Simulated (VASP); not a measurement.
# FeIr in VASP: single point with PBEsol

Aim: the single point of FeIr with PBEsol.

Everything below comes from runs of VASP 6.6.1. Logs are shortened: lines on timing, memory, paths and dates and some standing lists are left out, and cuts for length are marked.

**1. The structure**

The cell holds a slab with vacuum, 2 atoms: a = 2.709 Å, b = 2.709 Å, c = 16.095 Å, α = 90.00°, β = 90.00°, γ = 120.00°.

The cell was built by a generator and needn't be a form met in nature.

**2. Single point, PBEsol, collinear spin, typed start**

INCAR reads:

```
SYSTEM = FeIr
ALGO = Normal ; EDIFF = 1E-6
ENCUT = 520 ; GGA = PS
ISIF = 2 ; ISMEAR = -1
ISPIN = 2 ; LASPH = .True.
LCHARG = .False. ; LMAXMIX = 4
LORBIT = 11 ; LREAL = .False.
LWAVE = .False. ; MAGMOM = 0 2.95
NBANDS = 20 ; NELM = 150
PREC = Accurate ; SIGMA = 0.05
```

KPOINTS reads:

```
k-points
0
Gamma
  8 8 1
  0 0 0
```

POSCAR reads:

```
FeIr
1.0
    2.7090680000      0.0000000000      0.0000000000
   -1.3545340000      2.3461210000      0.0000000000
    0.0000000000      0.0000000000     16.0950990000
Ir Fe
1 1
Direct
    0.0000000000      0.0000000000      0.4349150000
    0.6666670000      0.3333330000      0.5650850000
```

Potentials or basis: VASP PAW PBE potentials, release 64 (Ir, Fe).

On the command line:

```sh
$ cat potpaw_PBE.64/Ir/POTCAR potpaw_PBE.64/Fe/POTCAR > POTCAR
$ mpirun -np 1 vasp_std > vasp.out
```

OUTCAR:

```text
SYSTEM = FeIr
   EDIFF = 1E-6
   ENCUT = 520
   GGA = PS
   ISIF = 2
   ISMEAR = -1
   ISPIN = 2
   LASPH = .True.
   LORBIT = 11
   LREAL = .False.
   NELM = 150
   PREC = Accurate

 ion  position               nearest neighbor table
   1  0.000  0.000  0.435-   2 2.61   2 2.61   2 2.61
   2  0.667  0.333  0.565-   1 2.61   1 2.61   1 2.61

  LATTYP: Found a hexagonal cell.
 ALAT       =     2.7090680000
 C/A-ratio  =     5.9411941671

  Lattice vectors:

 A1 = (   2.7090680000,   0.0000000000,   0.0000000000)
 A2 = (  -1.3545340000,   2.3461210000,   0.0000000000)
 A3 = (   0.0000000000,   0.0000000000,  16.0950990000)

Analysis of symmetry for initial positions (statically):
=====================================================================
 Subroutine PRICEL returns:
 Original cell was already a primitive cell.

 Routine SETGRP: Setting up the symmetry group for a
 hexagonal supercell.

 Subroutine GETGRP returns: Found  6 space group operations
 (whereof  6 operations were pure point group operations)
 out of a pool of 24 trial point group operations.

The static configuration has the point symmetry C_3v.

Analysis of symmetry for dynamics (positions and initial velocities):
=====================================================================
 Subroutine PRICEL returns:
 Original cell was already a primitive cell.

 Routine SETGRP: Setting up the symmetry group for a
 hexagonal supercell.

 Subroutine GETGRP returns: Found  6 space group operations
 (whereof  6 operations were pure point group operations)
 out of a pool of 24 trial point group operations.

The dynamic configuration has the point symmetry C_3v.

Analysis of structural, dynamic, and magnetic symmetry:
=====================================================================
 Subroutine PRICEL returns:
 Original cell was already a primitive cell.

 Routine SETGRP: Setting up the symmetry group for a
 hexagonal supercell.

 Subroutine GETGRP returns: Found  6 space group operations
 (whereof  6 operations were pure point group operations)
 out of a pool of 24 trial point group operations.

The overall configuration has the point symmetry C_3v.

 Subroutine INISYM returns: Found  6 space group operations
 (whereof  6 operations are pure point group operations),
 and found     1 'primitive' translations

----------------------------------------------------------------------------------------

                                     Primitive cell

  volume of cell :     102.2973

  direct lattice vectors                    reciprocal lattice vectors
     2.709068000  0.000000000  0.000000000     0.369130638  0.213117738  0.000000000
    -1.354534000  2.346121000  0.000000000     0.000000000  0.426235475  0.000000000
     0.000000000  0.000000000 16.095099000     0.000000000  0.000000000  0.062130714

  length of vectors
     2.709068000  2.709067386 16.095099000     0.426235379  0.426235475  0.062130714

  position of ions in fractional coordinates (direct lattice)
     0.000000000  0.000000000  0.434915000
     0.666667000  0.333333000  0.565085000

  ion indices of the primitive-cell ions
   primitive index   ion index
                 1           1
                 2           2

----------------------------------------------------------------------------------------

 KPOINTS: k-points

Automatic generation of k-mesh.
 Grid dimensions read from file:
 generate k-points for:    8    8    1

 Generating k-lattice:

  Cartesian coordinates                     Fractional coordinates (reciprocal lattice)
     0.046141330  0.026639717  0.000000000     0.125000000 -0.000000000  0.000000000
     0.000000000  0.053279434  0.000000000     0.000000000  0.125000000  0.000000000
     0.000000000  0.000000000  0.062130714     0.000000000  0.000000000  1.000000000

  Length of vectors
     0.053279422  0.053279434  0.062130714

  Shift w.r.t. Gamma in fractional coordinates (k-lattice)
     0.000000000  0.000000000  0.000000000

 Subroutine IBZKPT returns following result:
 ===========================================

 Found     10 irreducible k-points:

 Following reciprocal coordinates:
            Coordinates               Weight
  0.000000  0.000000  0.000000      1.000000
  0.125000 -0.000000  0.000000      6.000000
  0.250000 -0.000000  0.000000      6.000000
  0.375000 -0.000000  0.000000      6.000000
  0.500000 -0.000000  0.000000      3.000000
  0.125000  0.125000  0.000000      6.000000
  0.250000  0.125000  0.000000     12.000000
  0.375000  0.125000  0.000000     12.000000
  0.250000  0.250000  0.000000      6.000000
  0.375000  0.250000  0.000000      6.000000
   k-points           NKPTS =     10   k-points in BZ     NKDIM =     10   number of bands    NBANDS=     20
   number of dos      NEDOS =    301   number of ions     NIONS =      2
   total plane-waves  NPLWV =  48000
   dimension x,y,z NGX =    20 NGY =   20 NGZ =  120
   dimension x,y,z NGXF=    40 NGYF=   40 NGZF=  240
   ions per type =               1   1
   NGX,Y,Z   is equivalent  to a cutoff of  12.27, 12.27, 12.39 a.u.
   NGXF,Y,Z  is equivalent  to a cutoff of  24.55, 24.55, 24.79 a.u.
 SYSTEM =  FeIr
   PREC   = accura    normal or accurate (medium, high low for compatibility)
   ISTART =      0    job   : 0-new  1-cont  2-samecut
   ICHARG =      2    charge: 1-file 2-atom 10-const
   ISPIN  =      2    spin polarized calculation?
   LNONCOLLINEAR =      F non collinear calculations
   LSORBIT =      F    spin-orbit coupling
   LASPH  =      T    aspherical Exc in radial PAW
   ENCUT  =  520.0 eV  38.22 Ry    6.18 a.u.   5.04  5.04 29.93*2*pi/ulx,y,z
   NELM   =    150;   NELMIN=  2; NELMDL= -5     # of ELM steps
   EDIFF  = 0.1E-05   stopping-criterion for ELM
   LREAL  =      F    real-space projection
   EDIFFG = 0.1E-04   stopping-criterion for IOM
   NSW    =      0    number of steps for IOM
   IBRION =     -1    ionic relax: 0-MD 1-quasi-New 2-CG
   NFREE  =      0    steps in history (QN), initial steepest desc. (CG)
   ISIF   =      2    stress and relaxation
   ISYM   =      2    0-nonsym 1-usesym 2-fastsym
   POTIM  = 0.5000    time-step for ionic-motion
   TEBEG  =    0.0;   TEEND  =   0.0 temperature during run
   PSTRESS=    0.0 pullay stress
   NELECT =      17.0000    total number of electrons
   NUPDOWN=      -1.0000    fix difference up-down
   EMIN   =  10.00;   EMAX   =-10.00  energy-range for DOS
   EFERMI =   0.00;   METHOD = LEGACY
   ISMEAR =    -1;   SIGMA  =   0.05  broadening in eV -4-tet -1-fermi 0-gaus
   EFERMI_NEDOS =   21; number of points for ismear=-14 and -15
   IALGO  =     38    algorithm
   IMIX   =      4    mixing-type and parameters
     AMIX     =   0.40;   BMIX     =  1.00
     AMIX_MAG =   1.60;   BMIX_MAG =  1.00
  volume/ion in A,a.u.               =      51.15       345.17
  Fermi-wavevector in a.u.,A,eV,Ry     =   0.900057  1.700860 11.022105  0.810102
  Thomas-Fermi vector in A             =   2.022967
   LORBIT       =     11    0 simple, 1 ext, 2 COOP (PROOUT), +10 PAW based schemes
   GGA     = PS    functional components
   LHFCALC =     F    Hartree Fock is set to
   AEXX    =    0.0000 exact exchange contribution
   IVDW    =     0    specifies the selected vdW correction
   LEPSILON=     F    determine dielectric tensor
   LRPA    =     F    only Hartree local field effects (RPA)
 spin polarized calculation
  energy-cutoff  :      520.00
  volume of cell :      102.30
 maximum number of plane-waves:      2783
   NGX = 11   NGY = 11   NGZ = 59

 number of electron      16.9999993 magnetization       3.2037106

 Free energy of the ion-electron system (eV)
  ---------------------------------------------------
  ext. energy  EPLUGINS =         0.00000000
  ---------------------------------------------------
  free energy    TOTEN  =       -16.72594492 eV

  energy without entropy =      -16.70034141  energy(sigma->0) =      -16.71314316

 E-fermi :  -1.6931     XC(G=0):  -4.6813

 val. band max:       -1.7212483837   @ k =   0.3750  -0.0000   0.0000
 cond. band min:      -1.6768311271   @ k =   0.3750   0.1250   0.0000
 fundamental gap:      0.0444172566
 Fermi energy:        -1.6931457414

 spin component 1

 k-point     1 :       0.0000    0.0000    0.0000
  band No.  band energies     occupation
      1      -9.9629      1.00000
      2      -7.4253      1.00000
      3      -4.5918      1.00000
      4      -4.4493      1.00000
      5      -4.4493      1.00000
      6      -4.1546      1.00000
[... 12 lines left out ...]
     19      10.0292      0.00000
     20      13.8351      0.00000
[... 185 lines left out ...]
 k-point    10 :       0.3750    0.2500    0.0000
  band No.  band energies     occupation
      1      -6.1872      1.00000
      2      -6.0920      1.00000
      3      -5.4342      1.00000
      4      -4.7096      1.00000
      5      -4.3728      1.00000
      6      -4.0683      1.00000
[... 12 lines left out ...]
     19      10.9197      0.00000
     20      11.1094      0.00000
 Fermi energy:        -1.6931457414

 spin component 2

 k-point     1 :       0.0000    0.0000    0.0000
  band No.  band energies     occupation
      1      -9.8230      1.00000
      2      -6.9233      1.00000
      3      -4.1616      1.00000
      4      -4.1616      1.00000
      5      -3.3626      1.00000
      6      -2.0218      0.99860
[... 12 lines left out ...]
     19      10.3279      0.00000
     20      14.1074      0.00000
[... 185 lines left out ...]
 k-point    10 :       0.3750    0.2500    0.0000
  band No.  band energies     occupation
      1      -5.7746      1.00000
      2      -5.6403      1.00000
      3      -4.2580      1.00000
      4      -4.1461      1.00000
      5      -3.7158      1.00000
      6      -2.0302      0.99882
[... 12 lines left out ...]
     19      11.0714      0.00000
     20      11.3085      0.00000

------------------------ aborting loop because EDIFF is reached ----------------------------------------

  FORCE on cell =-STRESS in cart. coord.  units (eV):
  Direction    XX          YY          ZZ          XY          YZ          ZX
  --------------------------------------------------------------------------------------
  -------------------------------------------------------------------------------------
  Total       -4.3872909     -4.3872883     -2.1092449      0.0000000      0.0000000     -0.0000000
  in kB      -68.7136549    -68.7136134    -33.0349475      0.0000000      0.0000000     -0.0000000
  external PRESSURE =     -56.8207386 kB  Pullay stress =       0.0000000 kB

 VOLUME and BASIS-vectors are now :
 -----------------------------------------------------------------------------
  energy-cutoff  :      520.00
  volume of cell :      102.30
      direct lattice vectors                 reciprocal lattice vectors
     2.709068000  0.000000000  0.000000000     0.369130638  0.213117738  0.000000000
    -1.354534000  2.346121000  0.000000000     0.000000000  0.426235475  0.000000000
     0.000000000  0.000000000 16.095099000     0.000000000  0.000000000  0.062130714

 POSITION                                       TOTAL-FORCE (eV/Angst)
 -----------------------------------------------------------------------------------
      0.00000      0.00000      7.00000        -0.000000      0.000000      1.003110
      1.35454      0.78204      9.09510         0.000000     -0.000000     -1.003110
 -----------------------------------------------------------------------------------
    total drift:                               -0.000047      0.000026     -0.000056

  FREE ENERGIE OF THE ION-ELECTRON SYSTEM (eV)
  ---------------------------------------------------
  free  energy   TOTEN  =       -16.7259449172 eV

  energy  without entropy=      -16.7003414099  energy(sigma->0) =      -16.71314316

 total charge

# of ion       s       p       d       tot
------------------------------------------
    1        0.691   0.552   6.917   8.160
    2        0.419   0.370   6.104   6.893
--------------------------------------------------
tot          1.110   0.922  13.021  15.053

 magnetization (x)

# of ion       s       p       d       tot
------------------------------------------
    1       -0.004   0.010   0.148   0.155
    2       -0.003   0.001   2.934   2.932
--------------------------------------------------
tot         -0.007   0.012   3.082   3.086
```

Run time: 44 s. Hardware: 1 thread of Intel Xeon 6975P-C (Granite Rapids), shared host; peak memory 0.26 GiB.

What came out:

| Quantity | Value |
| --- | --- |
| Free energy | -16.7259 eV |
| Largest force | 1.003 eV/Å |
| Band gap on the k mesh | none (metal or under the smearing width) |
| Net moment | 3.20 μB per cell |
| Site moments | Ir +0.15; Fe +2.93 μB |
| Valence electrons inside the program's atomic spheres | Ir 8.16; Fe 6.89 |

Forces in eV/Å, atoms in the order of the input:
```
Ir   0.000  0.000  1.003
Fe   0.000  0.000 -1.003
```

Levels at points of the mesh, in eV from the Fermi level:
Spin up:
| k point | band 6 | band 7 | band 8 | band 9 | band 10 | band 11 | band 12 | band 13 | band 14 | band 15 |
| --- | --- | --- | --- | --- | --- | --- | --- | --- | --- | --- |
| (0.00, 0.00, 0.00) | -2.46 | -2.46 | -1.77 | -1.59 | -1.59 | 0.48 | 0.48 | 0.51 | 4.66 | 5.11 |
| (0.50, 0.00, 0.00) | -1.79 | -1.03 | -0.97 | -0.13 | 1.49 | 1.98 | 2.97 | 5.37 | 7.19 | 8.62 |
Spin down:
```csv
k point,band 3,band 4,band 5,band 6,band 7,band 8,band 9,band 10,band 11,band 12
"(0.00, 0.00, 0.00)",-2.47,-2.47,-1.67,-0.33,-0.33,-0.10,0.76,0.76,0.83,1.57
"(0.50, 0.00, 0.00)",-2.82,-1.08,-1.03,0.11,0.60,1.41,2.00,2.17,2.22,3.58
```

Caveat: the PAW data sets were made with another functional, which shifts forces and pressure a little.
